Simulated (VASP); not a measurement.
A VASP calculation is set up with these files.

File POSCAR:
```
TcO2
1
    2.5989580000     0.0000000000     0.0000000000
   -1.2994790000     2.2507640000     0.0000000000
    0.0000000000     0.0000000000     4.1926590000
Tc O
1 2
Direct
  0.0572796902   0.0222146791   0.0000000000
  0.3333330000   0.6666670000   0.2520000000
  0.6666670000   0.3333330000   0.7480000000
```

**INCAR**
```
SYSTEM = TcO2
PREC = Accurate
ENCUT = 520
EDIFF = 1E-6
NELM = 100
ALGO = Normal
LREAL = .FALSE.
LASPH = .TRUE.
ISMEAR = 0
SIGMA = 0.05
GGA = PE
LMAXMIX = 4
LWAVE = .FALSE.
LCHARG = .FALSE.
ISIF = 2
IBRON = 2
NSW = 10
POTIM = 0.5
ISYM = 0
```

File KPOINTS:
```
Automatic mesh
0
Gamma
7 7 4
0 0 0
```

POTCAR, in this order: Tc_pv O (PBE.64 set). Program: vasp_std.

What VASP printed:

standard output:
```
...
      3 T=   337. E= -.20197005E+02 F= -.20284099E+02 E0= -.20282802E+02  EK= 0.87094E-01 SP= 0.00E+00 SK= 0.00E+00
 bond charge predicted
 prediction of wavefunctions
       N       E                     dE             d eps       ncg     rms          rms(c)
DAV:   1    -0.203651454747E+02   -0.81046E-01   -0.21123E-01  3168   0.417E+00    0.387E-01
DAV:   2    -0.203653766124E+02   -0.23114E-03   -0.36349E-03  3824   0.560E-01    0.245E-01
DAV:   3    -0.203653395414E+02    0.37071E-04   -0.20275E-04  3488   0.156E-01    0.682E-02
DAV:   4    -0.203653366964E+02    0.28450E-05   -0.75335E-05  3216   0.914E-02    0.156E-02
DAV:   5    -0.203653344196E+02    0.22767E-05   -0.53145E-06  3176   0.250E-02    0.774E-03
DAV:   6    -0.203653340494E+02    0.37021E-06   -0.22873E-06  2432   0.141E-02
      4 T=   651. E= -.20197143E+02 F= -.20365334E+02 E0= -.20364144E+02  EK= 0.16819E+00 SP= 0.00E+00 SK= 0.00E+00
 bond charge predicted
 prediction of wavefunctions
       N       E                     dE             d eps       ncg     rms          rms(c)
DAV:   1    -0.204695509255E+02   -0.10422E+00   -0.36841E-01  3168   0.551E+00    0.503E-01
DAV:   2    -0.204699646292E+02   -0.41370E-03   -0.64389E-03  3792   0.741E-01    0.315E-01
DAV:   3    -0.204699062135E+02    0.58416E-04   -0.36030E-04  3472   0.208E-01    0.101E-01
DAV:   4    -0.204698992675E+02    0.69460E-05   -0.13827E-04  3224   0.124E-01    0.202E-02
DAV:   5    -0.204698954352E+02    0.38323E-05   -0.87789E-06  3248   0.321E-02    0.101E-02
DAV:   6    -0.204698948683E+02    0.56684E-06   -0.41425E-06  3184   0.187E-02
      5 T=  1054. E= -.20197313E+02 F= -.20469895E+02 E0= -.20468835E+02  EK= 0.27258E+00 SP= 0.00E+00 SK= 0.00E+00
 bond charge predicted
 prediction of wavefunctions
       N       E                     dE             d eps       ncg     rms          rms(c)
DAV:   1    -0.205941921639E+02   -0.12430E+00   -0.56200E-01  3168   0.681E+00    0.614E-01
DAV:   2    -0.205948370569E+02   -0.64489E-03   -0.99159E-03  3768   0.916E-01    0.380E-01
DAV:   3    -0.205947524831E+02    0.84574E-04   -0.57207E-04  3456   0.263E-01    0.135E-01
DAV:   4    -0.205947388550E+02    0.13628E-04   -0.22162E-04  3232   0.156E-01    0.239E-02
DAV:   5    -0.205947332558E+02    0.55992E-05   -0.12260E-05  3256   0.381E-02    0.125E-02
DAV:   6    -0.205947324231E+02    0.83273E-06   -0.64140E-06  3264   0.232E-02
      6 T=  1537. E= -.20197507E+02 F= -.20594732E+02 E0= -.20593808E+02  EK= 0.39723E+00 SP= 0.00E+00 SK= 0.00E+00
 bond charge predicted
 prediction of wavefunctions
       N       E                     dE             d eps       ncg     rms          rms(c)
DAV:   1    -0.207362409442E+02   -0.14151E+00   -0.15801E-02  1648   0.196E+00    0.111E-03
DAV:   2    -0.207362411951E+02   -0.25095E-06   -0.27021E-06  2400   0.165E-02
      7 T=  2083. E= -.20197733E+02 F= -.20736241E+02 E0= -.20735434E+02  EK= 0.53851E+00 SP= 0.00E+00 SK= 0.00E+00
 bond charge predicted
 prediction of wavefunctions
       N       E                     dE             d eps       ncg     rms          rms(c)
DAV:   1    -0.208903747907E+02   -0.15413E+00   -0.20240E-02  3328   0.223E+00    0.288E-03
DAV:   2    -0.208903754826E+02   -0.69188E-06   -0.83987E-06  3168   0.308E-02
      8 T=  2678. E= -.20197981E+02 F= -.20890375E+02 E0= -.20889647E+02  EK= 0.69239E+00 SP= 0.00E+00 SK= 0.00E+00
 bond charge predicted
 prediction of wavefunctions
       N       E                     dE             d eps       ncg     rms          rms(c)
DAV:   1    -0.210528296185E+02   -0.16245E+00   -0.24669E-02  3360   0.249E+00    0.275E-03
DAV:   2    -0.210528305339E+02   -0.91538E-06   -0.10675E-05  3168   0.319E-02    0.165E-03
DAV:   3    -0.210528305533E+02   -0.19390E-07   -0.74393E-08  1584   0.281E-03
      9 T=  3306. E= -.20198247E+02 F= -.21052831E+02 E0= -.21052137E+02  EK= 0.85458E+00 SP= 0.00E+00 SK= 0.00E+00
 bond charge predicted
 prediction of wavefunctions
       N       E                     dE             d eps       ncg     rms          rms(c)
DAV:   1    -0.212191429286E+02   -0.16631E+00   -0.28759E-02  3432   0.273E+00    0.473E-03
DAV:   2    -0.212191446438E+02   -0.17152E-05   -0.18894E-05  3168   0.476E-02    0.218E-03
DAV:   3    -0.212191446367E+02    0.70859E-08   -0.21277E-07  1584   0.513E-03
     10 T=  3948. E= -.20198507E+02 F= -.21219145E+02 E0= -.21218457E+02  EK= 0.10206E+01 SP= 0.00E+00 SK= 0.00E+00
 bond charge predicted
 prediction of wavefunctions
 wavefunctions rotated
```

**OUTCAR**
```
------------------------ aborting loop because EDIFF is reached ----------------------------------------
  FORCE on cell =-STRESS in cart. coord.  units (eV):
  Direction    XX          YY          ZZ          XY          YZ          ZX
  --------------------------------------------------------------------------------------
  Total       19.0422918     19.0662587     18.3179715     -0.0023800     -0.1997396     -0.2043906
  in kB     1243.9732325   1245.5389177   1196.6556554     -0.1554767    -13.0483643    -13.3521986
  external PRESSURE =    1228.7226019 kB  Pullay stress =       0.0000000 kB
  kinetic pressure (ideal gas correction) =     40.90 kB
  total pressure  =   1269.62 kB
  Total+kin.  1260.450    1248.459    1299.949       6.753     -15.744     -16.108
  volume of cell :       24.53
      direct lattice vectors                 reciprocal lattice vectors
     2.598958000  0.000000000  0.000000000     0.384769588  0.222146791  0.000000000
    -1.299479000  2.250764000  0.000000000     0.000000000  0.444293582  0.000000000
     0.000000000  0.000000000  4.192659000     0.000000000  0.000000000  0.238512123
 POSITION                                       TOTAL-FORCE (eV/Angst)
 -----------------------------------------------------------------------------------
      0.11357      0.04732      0.00007        -4.180102     -1.743367     -0.014752
      0.01834      1.50723      1.11339         2.000507      0.784571      6.195971
      1.32091      0.76011      3.07882         2.179193      0.958689     -6.181267
 -----------------------------------------------------------------------------------
    total drift:                               -0.000402     -0.000108     -0.000049
  FREE ENERGIE OF THE ION-ELECTRON SYSTEM (eV)
  ---------------------------------------------------
  free  energy   TOTEN  =       -21.2191446367 eV

  energy  without entropy=      -21.2177703112  energy(sigma->0) =      -21.21845747
  ENERGY OF THE ELECTRON-ION-THERMOSTAT SYSTEM (eV)
  ---------------------------------------------------
% ion-electron   TOTEN  =       -21.219145  see above
  kinetic energy EKIN   =         1.020638
  kin. lattice  EKIN_LAT=         0.000000  (temperature 3947.98 K)
  nose potential ES     =         0.000000
  nose kinetic   EPS    =         0.000000
  ---------------------------------------------------
  total energy   ETOTAL =       -20.198507 eV
```
(Selected blocks of OUTCAR.)

Read input and log: which fault does this run have?
A) IBRION is misspelt, so VASP ignores the line and takes its default
B) the tetrahedron method needs a mesh, and KPOINTS holds a single point
C) NSW = 0, so the ions never move
D) NELM is too small, so the electronic loop ends before EDIFF is met

A, IBRION is misspelt, so VASP ignores the line and takes its default. The run ends without an error. With NSW above 0 that default is molecular dynamics, so the ions move but are not relaxed. At the first step of this run, compared with the relaxed end of the mended run, the energy per atom (σ→0) rises by 0.705 eV/atom; the pressure goes up by 81.07 GPa; the largest force rises by 9.654 eV/Å.

To mend it, set IBRION = 2, set NSW = 40, set EDIFFG = -0.01, remove IBRON, remove POTIM, remove ISYM.

The mended run (PBE GGA, plane waves, VASP's PBE PAW potentials (set 64)) converges, and its OSZICAR ends with
```
  12 F= -.22316126E+02 E0= -.22314937E+02  d E =-.776218E-04
```

The structure was generated: TcO2 was put into the CdI2 type (P-3m1), which need not be its known phase. The cell was guessed, not relaxed, and is strongly compressed: about 70 GPa remains even after the ions are relaxed in it. At the start, the Tc atom is displaced from its ideal site. The electron count is odd and the run is not spin-polarised, which forces a metal.
